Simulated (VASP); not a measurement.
Input of a VASP 6.6.1 run:

INCAR

```
SYSTEM = AlBiH2
  PREC = Accurate
  ENCUT = 520
  EDIFF = 1E-6
  ISMEAR = 0
  SIGMA = 0.05
  LREAL = .False.
  LASPH = .True.
  NELM = 60
  ALGO = Fast
  ISIF = 2
  LWAVE = .False.
  LCHARG = .True.
  LDIPOL = .True.
  IDIPOL = 3
  DIPOL = 0.5 0.5 0.383
  GGA = PE
  IVDW = 12
  LELF = .True.
  LVHAR = .True.
  LVACPOTAV = .True.
  NBANDS = 30
```

File KPOINTS:

```
Automatic mesh
0
Gamma
  6 6 1
  0 0 0
```

Contents of POSCAR:

```
AlBiH2
1.0
    4.5707521022      0.0000000000      0.0000000000
   -2.2853760511      3.9583874349      0.0000000000
    0.0000000000      0.0000000000     25.8921327626
Al Bi H
2 2 4
Direct
    0.3333333333      0.6666666667      0.2742645723
    0.2222222222      1.6666666667      0.5270852434
    0.6666666667      0.3333333333      0.2428310938
    0.5555555556      1.3333333333      0.4956517649
    0.3333333333      0.6666666667      0.3358574769
    0.6666666667      0.3333333333      0.1737979656
    0.2222222222      1.6666666667      0.5886781480
    0.5555555556      1.3333333333      0.4266186367
```

Potentials or basis: VASP PAW PBE potentials, release 64 (Al, Bi_d, H).

Run with:

```console
$ cat potpaw_PBE.64/Al/POTCAR potpaw_PBE.64/Bi_d/POTCAR potpaw_PBE.64/H/POTCAR > POTCAR
$ mpirun -np 1 vasp_std > vasp.out
```

Task: Estimate the ionisation potential of the upper face.

Result: 5.72 eV.

Task: What does it give for the band gap on the k mesh?

Result: 0.39 eV, direct.

Forces in eV/Å, atoms in the order of the input:
```
Al  -0.001  0.000  0.011
Al   0.000  0.000 -0.018
Bi   0.000  0.000  0.021
Bi   0.001 -0.001 -0.031
H    0.000  0.000  0.016
H    0.000  0.000  0.010
H    0.000  0.000 -0.002
H   -0.001  0.001 -0.008
```

Caveat: spin-orbit coupling is left out, which as a rule narrows the gap of such compounds by several tenths of an eV.

The PBE+D3(BJ) single point behind this (8 atoms in its input) took 5.8 min on one MPI rank of AMD EPYC 9R45 (Zen 5). The host was shared with other jobs, which can slow a run.
